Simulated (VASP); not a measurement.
VASP runs on ZnTe (zinc blende) share one base input (PBE GGA, plane waves, VASP's PBE PAW potentials (set 64)) and change the settings named in each case.

KPOINTS:
```
Automatic
0
G
7 7 7
```

POSCAR:
```
ZnTe
1
    0.0000000000     3.0500000000     3.0500000000
    3.0500000000     0.0000000000     3.0500000000
    3.0500000000     3.0500000000     0.0000000000
Zn Te
1 1
Direct
  0.0000000000   0.0000000000   0.0000000000
  0.2500000000   0.2500000000   0.2500000000
```

### INCAR
```
SYSTEM = ZnTe
PREC = Accurate
ENCUT = 400
EDIFF = 1E-6
NELM = 100
ALGO = Normal
LREAL = .FALSE.
LASPH = .TRUE.
ISMEAR = 0
SIGMA = 0.05
GGA = PE
LMAXMIX = 4
LWAVE = .FALSE.
LCHARG = .FALSE.
ISIF = 2
```

POTCAR, in this order: Zn Te (PBE.64 set). Program: vasp_std.

```tsv
change	E(σ→0) (eV/atom)	pressure (GPa)	irreducible k-points
base run	-2.5855	1.79	20
KPOINTS 2×2×2 Γ-centred mesh	-1.7806	7.12	3
KPOINTS 3×3×3 Γ-centred mesh	-2.4190	3.04	4
KPOINTS 5×5×5 Γ-centred mesh	[?]	[?]	10
KPOINTS 8×8×8 Γ-centred mesh	-2.5865	1.79	29
KPOINTS 9×9×9 Γ-centred mesh	-2.5869	1.77	35
KPOINTS 11×11×11 Γ-centred mesh	-2.5871	1.78	56
KPOINTS 13×13×13 Γ-centred mesh	-2.5871	1.78	84
```

### Question
What belongs in the gaps?

### Answer

- KPOINTS 5×5×5 Γ-centred mesh, E(σ→0) (eV/atom): -2.5737
- KPOINTS 5×5×5 Γ-centred mesh, pressure (GPa): 1.90

Unless said otherwise, spin-orbit coupling is left out, though it shifts the bands of the heavy elements here.

Left out are runs that ran out of time, are held back, or changed the cell or the kind of run, fixed moments of cells without a moment, rows past the twelfth, gaps on odd meshes, pressures of charged cells and columns that move by less than the noise.

The compound is ZnTe in the zinc blende structure. The cell was not relaxed at this level.
